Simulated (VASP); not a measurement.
Method: PBE GGA, VASP's PBE PAW potentials (set 64) (plane waves; VASP 6.6.1).

VASP ran on this input.

**INCAR**
```
# general
SYSTEM  = TaC
PREC    = Accurate
ENCUT   = 520
LREAL   = .False.
LASPH   = .True.
ICHARG  = 11

# electronic loop
EDIFF   = 1E-7
NELM    = 100
ALGO    = Normal
LMAXMIX = 6

# smearing
ISMEAR  = 0
SIGMA   = 0.05

# functional
GGA     = PE

# output
LWAVE   = .False.
LCHARG  = .False.
LORBIT  = 11
```

**POSCAR**
```
TaC
1.0
  0.0000000000   2.2392880874   2.2392880874
  2.2392880874   0.0000000000   2.2392880874
  2.2392880874   2.2392880874   0.0000000000
Ta C
1 1
Cartesian
  0.0000000000   0.0000000000   0.0000000000
  2.2392880874   2.2392880874   2.2392880874
```

File KPOINTS:
```
k-points along high-symmetry lines
15
Line-mode
Reciprocal
  0.000000   0.000000   0.000000 ! GAMMA
  0.500000   0.000000   0.500000 ! X

  0.500000   0.000000   0.500000 ! X
  0.625000   0.250000   0.625000 ! U

  0.375000   0.375000   0.750000 ! K
  0.000000   0.000000   0.000000 ! GAMMA

  0.000000   0.000000   0.000000 ! GAMMA
  0.500000   0.500000   0.500000 ! L

  0.500000   0.500000   0.500000 ! L
  0.500000   0.250000   0.750000 ! W

  0.500000   0.250000   0.750000 ! W
  0.500000   0.000000   0.500000 ! X
```

POTCAR, in this order: Ta_pv C (PBE.64 set). Program: vasp_std. Read from the step before: CHGCAR.

The run wrote:

**OUTCAR**
```
 ion  position               nearest neighbor table
   1  0.000  0.000  0.000-   2 2.24   2 2.24   2 2.24   2 2.24   2 2.24   2 2.24
   2  0.500  0.500  0.500-   1 2.24   1 2.24   1 2.24   1 2.24   1 2.24   1 2.24
  LATTYP: Found a face centered cubic cell.
 ALAT       =     4.4785761748
 Subroutine PRICEL returns:
 Original cell was already a primitive cell.
 Subroutine GETGRP returns: Found 48 space group operations
The static configuration has the point symmetry O_h .
The dynamic configuration has the point symmetry O_h .
 Subroutine INISYM returns: Found 48 space group operations
   k-points           NKPTS =     90   k-points in BZ     NKDIM =     90   number of bands    NBANDS=     11
   number of dos      NEDOS =    301   number of ions     NIONS =      2
   total plane-waves  NPLWV =  13824
   dimension x,y,z NGX =    24 NGY =   24 NGZ =   24
   dimension x,y,z NGXF=    48 NGYF=   48 NGZF=   48
   ions per type =               1   1
   PREC   = accura    normal or accurate (medium, high low for compatibility)
   ISTART =      0    job   : 0-new  1-cont  2-samecut
   ICHARG =     11    charge: 1-file 2-atom 10-const
   ISPIN  =      1    spin polarized calculation?
   LNONCOLLINEAR =      F non collinear calculations
   LSORBIT =      F    spin-orbit coupling
   INIWAV =      1    electr: 0-lowe 1-rand  2-diag
   ENCUT  =  520.0 eV  38.22 Ry    6.18 a.u.   5.89  5.89  5.89*2*pi/ulx,y,z
...
```

### OSZICAR
```
       N       E                     dE             d eps       ncg     rms          rms(c)
DAV:   1     0.784974503464E+02    0.78497E+02   -0.83949E+03  1980   0.133E+03
DAV:   2    -0.161400146831E+02   -0.94637E+02   -0.90849E+02  2285   0.313E+02
DAV:   3    -0.192025416705E+02   -0.30625E+01   -0.29204E+01  2576   0.469E+01
DAV:   4    -0.192817406498E+02   -0.79199E-01   -0.74877E-01  2352   0.566E+00
DAV:   5    -0.192840286836E+02   -0.22880E-02   -0.22454E-02  2509   0.688E-01
DAV:   6    -0.192841459542E+02   -0.11727E-03   -0.11725E-03  2484   0.970E-02
DAV:   7    -0.192841481034E+02   -0.21492E-05   -0.21489E-05  2463   0.123E-02
DAV:   8    -0.192841481604E+02   -0.56957E-07   -0.57551E-07  1939   0.218E-03
   1 F= -.19284148E+02 E0= -.19283670E+02  d E =-.955372E-03
```

File OUTCAR:
```
 val. band max:        7.5502602396   @ k =   0.0357   0.0357   0.0357

 cond. band min:       7.6004624689   @ k =   0.5000   0.1250   0.6250



 k-point     1 :       0.0000    0.0000    0.0000
  band No.  band energies     occupation
      1     -26.8785      2.00000
      2     -26.8785      2.00000
      3     -26.8785      2.00000
      4      -6.4716      2.00000
      5       6.9325      2.00000
      6       6.9325      2.00000
      7       6.9325      2.00000
      8       7.7661      0.00000
      9       7.7661      0.00000
     10       7.7661      0.00000
     11       8.8740      0.00000

 k-point     2 :       0.0357    0.0000    0.0357
  band No.  band energies     occupation
      1     -26.8869      2.00000
      2     -26.8814      2.00000
      3     -26.8814      2.00000
      4      -6.4245      2.00000
      5       6.7640      2.00000
      6       6.7640      2.00000
      7       6.8724      2.00000
      8       7.0724      2.00000
      9       7.9987      0.00000
     10       7.9987      0.00000
     11       8.8940      0.00000

 k-point     3 :       0.0714    0.0000    0.0714
  band No.  band energies     occupation
      1     -26.9115      2.00000
      2     -26.8902      2.00000
      3     -26.8902      2.00000
      4      -6.2857      2.00000
      5       6.0530      2.00000
      6       6.4805      2.00000
      7       6.4805      2.00000
      8       6.7009      2.00000
      9       8.4716      0.00000
     10       8.4716      0.00000
     11       8.9537      0.00000

 k-point     4 :       0.1071    0.0000    0.1071
  band No.  band energies     occupation
      1     -26.9506      2.00000
      2     -26.9044      2.00000
      3     -26.9044      2.00000
      4      -6.0639      2.00000
      5       5.0654      2.00000
      6       6.2267      2.00000
      7       6.2267      2.00000
      8       6.4409      2.00000
      9       9.0310      0.00000
     10       9.0310      0.00000
...
```

The density is held fixed in this step, so its total energy and stress have no physical meaning. Unless said otherwise, spin-orbit coupling is left out, though it shifts the bands of the heavy elements here.

The compound is TaC in the rock salt structure. It was relaxed first. The electron count is odd and the run is not spin-polarised, which forces a metal.
